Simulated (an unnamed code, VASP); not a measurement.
# Ta3W5N3 (W(100) on TaN(100), film 14.3 A thick) in two plane-wave programs, part 2 of 2

Wanted: the spread between two codes on one cell, functional and k mesh. The cell is taken from a series of runs on this material, whose earlier steps may have relaxed, scaled, displaced or heated it; both programs get it as it stands.

VASP 6.6.1 and the unnamed code.

So far: Set-up; VASP: single point, PBE.

## (3) the unnamed code: single point, PBE

Level of this step: the unnamed code beside VASP: Kohn-Sham DFT, plane waves, PBE (unnamed code).

The unnamed code runs on its default PAW (the set named soft_2) files.

The same cell, functional, mesh and smearing now go to the unnamed code, which takes its cutoff from its data sets.

File input.yaml:

```yaml
crystal:
  lattice:
    - [4.42, 0.0, 0.0]
    - [0.0, 8.84, 0.0]
    - [0.0, 0.0, 41.5325]
  atoms:
    - { symbol: "N", position: [0.002, 0.49925, 0.16971] }
    - { symbol: Ta, position: [0.49886, 0.50025, 0.1693] }
    - { symbol: Ta, position: [0.99589, 0.49866, 0.22184] }
    - { symbol: "N", position: [0.49851, 0.4973, 0.22166] }
    - { symbol: "N", position: [0.01832, 0.48722, 0.27666] }
    - { symbol: Ta, position: [0.5206, 0.51252, 0.27482] }
    - { symbol: Ta, position: [0.98051, 0.50948, 0.32998] }
    - { symbol: "N", position: [0.47621, 0.48597, 0.32645] }
    - { symbol: "N", position: [0.01149, 0.49387, 0.38507] }
    - { symbol: Ta, position: [0.51302, 0.50451, 0.37879] }
    - { symbol: Ta, position: [0.00221, 0.49816, 0.43995] }
    - { symbol: "N", position: [0.50254, 0.49958, 0.43238] }
    - { symbol: "N", position: [0.50089, 0.75302, 0.1685] }
    - { symbol: Ta, position: [0.00707, 0.74931, 0.16831] }
    - { symbol: Ta, position: [0.50046, 0.7508, 0.22188] }
    - { symbol: "N", position: [0.00585, 0.75258, 0.22199] }
    - { symbol: "N", position: [0.48049, 0.76202, 0.27618] }
    - { symbol: Ta, position: [0.9786, 0.73618, 0.27519] }
    - { symbol: Ta, position: [0.52045, 0.73769, 0.32932] }
    - { symbol: "N", position: [0.02506, 0.76177, 0.32671] }
    - { symbol: "N", position: [0.49234, 0.75359, 0.38481] }
    - { symbol: Ta, position: [0.98956, 0.74252, 0.37886] }
    - { symbol: Ta, position: [0.50032, 0.74925, 0.43988] }
    - { symbol: "N", position: [0.00028, 0.74788, 0.43237] }
    - { symbol: "N", position: [0.00824, 0.99903, 0.16798] }
    - { symbol: Ta, position: [0.49368, 0.00197, 0.16845] }
    - { symbol: Ta, position: [0.99729, 0.99945, 0.22276] }
    - { symbol: "N", position: [0.50157, 0.00169, 0.22213] }
    - { symbol: "N", position: [0.02023, 0.98673, 0.27667] }
    - { symbol: Ta, position: [0.52207, 0.01221, 0.27543] }
    - { symbol: Ta, position: [0.97959, 0.00974, 0.32988] }
    - { symbol: "N", position: [0.47489, 0.98599, 0.32683] }
    - { symbol: "N", position: [0.01064, 0.99388, 0.38495] }
    - { symbol: Ta, position: [0.51282, 0.00531, 0.37887] }
    - { symbol: Ta, position: [0.00199, 0.99817, 0.43992] }
    - { symbol: "N", position: [0.50222, 0.99955, 0.43241] }
    - { symbol: "N", position: [0.49442, 0.25164, 0.16856] }
    - { symbol: Ta, position: [0.9978, 0.25185, 0.16841] }
    - { symbol: Ta, position: [0.48943, 0.24736, 0.22197] }
    - { symbol: "N", position: [0.01013, 0.24665, 0.22175] }
    - { symbol: "N", position: [0.48313, 0.26192, 0.27634] }
    - { symbol: Ta, position: [0.9797, 0.23674, 0.275] }
    - { symbol: Ta, position: [0.51961, 0.23811, 0.32967] }
    - { symbol: "N", position: [0.02408, 0.26171, 0.32664] }
    - { symbol: "N", position: [0.49098, 0.2538, 0.38496] }
    - { symbol: Ta, position: [0.98888, 0.24303, 0.37892] }
    - { symbol: Ta, position: [0.50011, 0.24947, 0.43992] }
    - { symbol: "N", position: [0.99999, 0.24796, 0.43243] }
    - { symbol: W, position: [0.50122, 0.49891, 0.50855] }
    - { symbol: W, position: [0.0009, 0.49885, 0.54657] }
    - { symbol: W, position: [0.50056, 0.49887, 0.58588] }
    - { symbol: W, position: [0.00025, 0.49892, 0.62449] }
    - { symbol: W, position: [0.50002, 0.49892, 0.66359] }
    - { symbol: W, position: [0.99918, 0.49894, 0.7024] }
    - { symbol: W, position: [0.49927, 0.499, 0.74142] }
    - { symbol: W, position: [0.99606, 0.49906, 0.7802] }
    - { symbol: W, position: [0.49161, 0.49907, 0.81925] }
    - { symbol: W, position: [0.94383, 0.49921, 0.8561] }
    - { symbol: W, position: [0.00076, 0.74868, 0.50852] }
    - { symbol: W, position: [0.50068, 0.74881, 0.54657] }
    - { symbol: W, position: [0.00043, 0.74888, 0.58588] }
    - { symbol: W, position: [0.50017, 0.7489, 0.62449] }
    - { symbol: W, position: [0.99976, 0.74891, 0.66359] }
    - { symbol: W, position: [0.49985, 0.74894, 0.7024] }
    - { symbol: W, position: [0.99931, 0.749, 0.74142] }
    - { symbol: W, position: [0.50204, 0.74906, 0.78019] }
    - { symbol: W, position: [0.00662, 0.7491, 0.81925] }
    - { symbol: W, position: [0.5543, 0.749, 0.85607] }
    - { symbol: W, position: [0.50124, 0.99891, 0.50854] }
    - { symbol: W, position: [0.00098, 0.99879, 0.54657] }
    - { symbol: W, position: [0.50064, 0.99888, 0.58588] }
    - { symbol: W, position: [0.00031, 0.9989, 0.62449] }
    - { symbol: W, position: [0.50006, 0.99892, 0.66359] }
    - { symbol: W, position: [0.99922, 0.99894, 0.7024] }
    - { symbol: W, position: [0.4993, 0.999, 0.74142] }
    - { symbol: W, position: [0.99609, 0.99905, 0.7802] }
    - { symbol: W, position: [0.49168, 0.99908, 0.81925] }
    - { symbol: W, position: [0.94389, 0.99919, 0.8561] }
    - { symbol: W, position: [0.00071, 0.24864, 0.50856] }
    - { symbol: W, position: [0.50073, 0.24883, 0.54659] }
    - { symbol: W, position: [0.00048, 0.24885, 0.58588] }
    - { symbol: W, position: [0.50021, 0.24891, 0.62449] }
    - { symbol: W, position: [0.99978, 0.24891, 0.6636] }
    - { symbol: W, position: [0.49986, 0.24895, 0.7024] }
    - { symbol: W, position: [0.99931, 0.249, 0.74142] }
    - { symbol: W, position: [0.50203, 0.24907, 0.78019] }
    - { symbol: W, position: [0.00658, 0.2491, 0.81925] }
    - { symbol: W, position: [0.55426, 0.24907, 0.85607] }
kpoints:
  mp_grid: { grid: [5, 2, 1] }
hamiltonian:
  xc: pbe
scf:
  occupations: { method: fermi_dirac, width: 0.1 }
output:
  forces: true
  eigenvalues: true
```

Launch:

```
dft run input.yaml --threads 11 --pin off --max-ram 102400MiB --backend cuda --events-out ev --progress --plain --runs-dir out
```

Numbers of over 12 decimals in the logs are rounded to 6 here.

The program printed:

```text
Engine: dft, x86_64-unknown-linux-gnu
Pseudopotentials: kind: paw
Pseudopotential: N, paw, valence charge 5, recommended cutoff 420 eV (normal), N.paw
Pseudopotential: Ta, paw, valence charge 13, recommended cutoff 420 eV (normal), Ta.paw
Pseudopotential: W, paw, valence charge 14, recommended cutoff 420 eV (normal), W.paw
Functional definition: PBE
  parameter kappa = 0.804
  parameter beta = 0.066725
  exchange = pbe_x(kappa = kappa, mu = beta*pi^2/3)
  correlation = pbe_c(beta = beta)
device memory: the entry about to start is reckoned to put 41.5 GiB on a device that reports 78.6 GiB free
GPU FFT provider: cuFFT
GPU libraries: cuBLAS 13.8.2, cuFFT 12.4.0, cuSOLVER 12.3.4
Crystal: 88 atoms, lattice volume = 1622.791 Å³
Basis set: ecut = 420 eV, 31861 PW (Γ), exchange–correlation on 60×120×576 points (8 copies of the dense FFT grid, shifted against one another)
Bands: 596, of which v1, the nominal top of the filled ones, is band 496 counted from 1 (495 counted from 0)
Symmetry: 1 space group operations
Space group: P1 (ITA 1), of the structure as read, at distance tolerance 1.2e-4 Å
k-points: 6 of 10 (time reversal used)
Non-local potential: N, projectors of the file, l = 0: 2, l = 1: 2, l = 2: 1
Non-local potential: Ta, projectors of the file, l = 0: 3, l = 1: 2, l = 2: 2, l = 3: 1
Non-local potential: W, projectors of the file, l = 0: 3, l = 1: 2, l = 2: 2, l = 3: 1
PAW form: soft (Blöchl's): semilocal exchange-correlation on the pseudo side does not see the compensation charge
PAW one-centre angular grid: N, 110 points (default); XC on 64 Gauss nodes
PAW one-centre angular grid: Ta, 590 points (default); XC on 64 Gauss nodes
PAW one-centre angular grid: W, 590 points (default); XC on 64 Gauss nodes
Initial density: superposition of atomic densities (neutral atoms: chi_scale 0, normalization atom), corrected by the library's trained network
Initial wavefunctions: pseudopotential atomic-orbital guess
GPU buffer pool allocated for 518400 grid points (all kernels)
GPU transforms: local potential and band sums: pruned to the plane-wave sphere, on 30×60×288
Functional: x = pbe(κ = 0.804, μ = 0.219515), c = pbe(β = 0.066725)
SCF iter   1: F=—  HF=-663005.367537 eV  |F-HF|=—  |Δ(HF+E_count)|=         —  Δρ=1.21e-2  dr2=2.12e2  ethr=1.77e-3  ⟨swp⟩=9.7  Hψ=17746  notcnv=0  defer=1
preconditioner: auto → LDOS  [metal: Δε(μ)=0.007 eV  Ē_g=6.855 eV  σ=0.100 eV  W_gap=0.02  n_scr=412 (ndim 8)  ℏωp=20.2 eV  f_vac=0.234  D(μ)=42.12/eV (n_scr^D=296)  β→1.0]
SCF iter   2: F=—  HF=-663003.602919 eV  |F-HF|=—  |Δ(HF+E_count)|=    1.76e0  Δρ=5.35e-3  dr2=6.60e0  ethr=1.77e-3  ⟨swp⟩=3.5  Hψ=4710  notcnv=0
SCF iter   3: F=—  HF=-663003.462644 eV  |F-HF|=—  |Δ(HF+E_count)|=   1.40e-1  Δρ=3.17e-3  dr2=6.30e-1  ethr=6.65e-4  ⟨swp⟩=3.2  Hψ=8161  notcnv=0
SCF iter   4: F=—  HF=-663003.408033 eV  |F-HF|=—  |Δ(HF+E_count)|=   5.46e-2  Δρ=9.64e-4  dr2=7.29e-2  ethr=6.35e-5  ⟨swp⟩=3.0  Hψ=5400  notcnv=0
SCF iter   5: F=—  HF=-663003.404018 eV  |F-HF|=—  |Δ(HF+E_count)|=   4.02e-3  Δρ=1.70e-4  dr2=6.15e-3  ethr=7.34e-6  ⟨swp⟩=2.5  Hψ=5070  notcnv=0
SCF iter   6: F=—  HF=-663003.400982 eV  |F-HF|=—  |Δ(HF+E_count)|=   3.04e-3  Δρ=6.72e-5  dr2=5.73e-4  ethr=6.20e-7  ⟨swp⟩=2.0  Hψ=5026  notcnv=0
SCF iter   7: F=—  HF=-663003.399450 eV  |F-HF|=—  |Δ(HF+E_count)|=   1.53e-3  Δρ=2.44e-5  dr2=5.48e-5  ethr=5.77e-8  ⟨swp⟩=2.0  Hψ=5009  notcnv=0
SCF iter   8: F=—  HF=-663003.406427 eV  |F-HF|=—  |Δ(HF+E_count)|=   6.98e-3  Δρ=1.40e-5  dr2=8.44e-6  ethr=5.53e-9  ⟨swp⟩=3.0  Hψ=7772  notcnv=0
SCF iter   9: F=—  HF=-663003.406427 eV  |F-HF|=—  |Δ(HF+E_count)|=   1.19e-7  Δρ=5.22e-6  dr2=1.50e-6  ethr=8.50e-10  ⟨swp⟩=2.7  Hψ=5491  notcnv=0
SCF iter  10: F=—  HF=-663003.406428 eV  |F-HF|=—  |Δ(HF+E_count)|=   1.38e-7  Δρ=1.94e-6  dr2=2.59e-7  ethr=1.52e-10  ⟨swp⟩=3.0  Hψ=5621  notcnv=0
SCF iter  11: F=-663003.406428 eV  HF=-663003.406428 eV  |F-HF|=2.96e-8  |Δ(HF+E_count)|=   1.98e-9  Δρ=9.14e-7  dr2=5.31e-8  ethr=1.01e-11  ⟨swp⟩=14.5  Hψ=13616  notcnv=0
SCF 1 converged in 11 iterations: F = -663003.406428 eV  dr2 = 5.31e-8
  greatest PAW one-centre occupation: 1.000 electrons in one spin orbital (limit 2), on the W atom at site 58 (counted from 0), in its partial waves of l = 0
SCF converged after 11 iterations
Free energy (F): -663003.406428 eV
Harris-Foulkes:  -663003.406428 eV  (|F-HF|=2.96e-8)
Internal energy: -663001.924176 eV  (E = F + TS)
E sigma→0 (E₀):  -663002.665302 eV
Entropy (-TS):   -1.482252 eV (-16.844 meV/atom)
Fermi energy:    14.443691 eV
--- Per-component energies (eV) ---
  E_band       = -11765.834334
  E_kinetic    = 29911.365239
  E_local      = -1075579.678856  (includes V_loc(G=0)·N_el)
  E_nonlocal   = 1461.067004
  E_hartree    = 528441.591718
  E_xc         = -17353.563499
  E_vxc        = -16271.971588  (∫ρ·V_xc dr)
  E_paw        = -547072.451842  (= ΣΔE_a)
[...]
k-point 5: bands = [... 492 lower, 14.5039, 14.5263, 14.5381, 14.5797, 14.6190, 14.6585, 14.6740, 14.6848, ... 96 higher]
```

Elapsed: 4.8 s, on 1 × NVIDIA H100 80GB HBM3 with 11 threads of AMD EPYC 7R13 (Zen 3), shared host; peak memory 1.5 GiB.

The column dr2 measures how far the density is from self-consistency, as an energy; F and HF (Harris–Foulkes) agree once it is small.

## (4) Differences

Known differences besides the potentials themselves: the data sets hold 992 valence electrons in the unnamed code (on its default PAW (the set named soft_2) files) and 624 in VASP; the cutoff is 420 eV in the unnamed code and 520 eV in VASP (PREC = Accurate, projectors in real space). Total energies have different zeros and are not compared.

Forces on 10 of the 88 atoms, those with the largest forces and the largest differences (eV/Å; atoms numbered as in POSCAR):

```csv
atom,"unnamed code x, y, z","VASP x, y, z"
N1,"-0.086, 0.060, -1.782","-0.087, 0.061, -1.802"
Ta25,"0.144, 0.185, 1.844","0.146, 0.186, 1.820"
Ta31,"-0.320, -0.017, 2.327","-0.324, -0.017, 2.303"
Ta36,"0.032, -0.024, 1.451","0.032, -0.022, 1.479"
Ta37,"0.434, 0.035, 2.209","0.440, 0.034, 2.183"
Ta43,"-0.188, -0.261, 2.174","-0.190, -0.264, 2.148"
Ta48,"0.037, -0.027, 1.451","0.036, -0.026, 1.480"
W58,"0.029, -0.005, -0.001","-0.193, -0.004, -0.307"
W68,"-0.030, 0.004, 0.015","0.190, 0.002, -0.287"
W78,"0.027, -0.004, -0.002","-0.195, -0.003, -0.309"
```

The forces differ by 64 meV/Å r.m.s., which is 14.6 % of the r.m.s. force of 0.438 eV/Å (both taken over all components). Where the cell holds vacuum, a pressure given here is an average over it and none of the material.

## (5) Results

```yaml
r_m_s_force_difference_single_point_pbe: 15 % of the r.m.s. force
```

**Reading.** The r.m.s. force difference is 15 % of the r.m.s. force (single point, PBE), beyond the 3 % picked in this series as the mark of a large difference. The data sets hold unlike numbers of valence electrons (992 in the unnamed code and 624 in VASP), so part of the differences may come from the potentials. What causes the difference of the single point, PBE pair stays open here. Such differences can come from data sets, numerical settings and the points named under the comparisons, not from the functional's error against experiment.

[Lines on the potential files, build, host, timing and source positions are cut from VASP's logs without a mark.]

[Logs are printed without paths, hosts, clocks, repeated set-up lines and the standing remarks that a program may print on its own settings, such as how far it seeks lower states.]

[Hosts, paths, dates, database ids (printed as entryN), source tags and the programs' standing remarks are cut or masked in the printed files.]

[VASP runs that did not converge can be left out without a line of their own.]
